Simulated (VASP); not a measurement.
Input of a VASP 6.6.1 run:

Contents of INCAR:

```
SYSTEM = Ni5C2
ALGO = Fast
EDIFF = 1E-7
ENCUT = 520
GGA = PE
ISIF = 2
ISMEAR = -1
ISPIN = 2
IVDW = 12
LASPH = .True.
LCHARG = .False.
LMAXMIX = 4
LORBIT = 11
LREAL = .False.
LWAVE = .False.
MAGMOM = 1 1 1 1 1 0 0
NBANDS = 42
NELM = 120
PREC = Accurate
SIGMA = 0.05
```

Contents of KPOINTS:

```
k-points
0
Gamma
  12 12 1
  0 0 0
```

POSCAR

```
Ni5C2
1.0
    2.4920000000      0.0000000000      0.0000000000
   -1.2460000000      2.1581353062      0.0000000000
    0.0000000000      0.0000000000     24.3360000000
Ni C
5 2
Direct
    0.0000000000      0.0000000000      0.2670940171
    0.3333333333      0.6666666667      0.3506738988
    0.6666666667      0.3333333333      0.4342537804
    0.0000000000      0.0000000000      0.5178336621
    0.3333333333      0.6666666667      0.6014135437
    0.3333333333      0.6666666667      0.7329059829
    0.6666666667      0.3333333333      0.7329059829
```

Potentials or basis: VASP PAW PBE potentials, release 64 (Ni, C).

Launch:

```sh
$ cat potpaw_PBE.64/Ni/POTCAR potpaw_PBE.64/C/POTCAR > POTCAR
$ mpirun -np 1 vasp_std > vasp.out
```

Q: Estimate the site moments.

A: Ni +0.70, +0.71, +0.68, +0.69; C -0.00, +0.01 μB.

Q: What does it give for the net moment?

A: 3.42 μB per cell.

Q: Predict the largest force.

A: 0.260 eV/Å.

Q: Predict the dispersion energy per atom.

A: -0.312 eV.

Forces in eV/Å, atoms in the order of the input:
```
Ni   0.000  0.000  0.260
Ni   0.000  0.000 -0.013
Ni   0.000  0.000  0.011
Ni   0.000  0.000  0.020
Ni   0.000  0.000 -0.227
C    0.000  0.000 -0.045
C    0.000  0.000 -0.005
```

The PBE+D3(BJ) single point behind this (7 atoms in its input) took 11 min (wall time) on one MPI rank of Intel Xeon Platinum 8488C (Sapphire Rapids). The host was shared with other jobs.
